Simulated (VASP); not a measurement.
A cell of InAs (zinc blende) near equilibrium:

```
InAs
1.0
    0.00000     3.05381     3.05381
    3.05381     0.00000     3.05381
    3.05381     3.05381     0.00000
In As
1 1
Direct
  0.00000   0.00000   0.00000
  0.25000   0.25000   0.25000
```

Method: r2SCAN meta-GGA, VASP's PBE PAW potentials (set 64) (plane waves; VASP).

Unless said otherwise, spin-orbit coupling is left out, though it shifts the bands of the heavy elements here.

```json
[
 {"run": "as it is", "ΔE (meV/atom)": "0.0", "σxx": "0.04", "σyy": "0.04", "σzz": "0.04", "largest shear component, with its sign (GPa)": "0.00", "gap (eV)": "0.08"},
 {"run": "after one change", "ΔE (meV/atom)": "2.5", "σxx": "0.99", "σyy": "1.38", "σzz": "1.38", "largest shear component, with its sign (GPa)": "0.00", "gap (eV)": "0.18"}
]
```
Stress is in GPa, positive when the cell is compressed; gaps are those on the k-mesh, and 0.00 means metallic.

Problem. Which change was made?
A. isotropic strain of +0.5 %
B. isotropic strain of +2.0 %
C. biaxial strain of -1.0 % in the yz plane
D. isotropic strain of +1.5 %

Solution. C, biaxial strain of -1.0 % in the yz plane

The compound is InAs in the zinc blende structure.
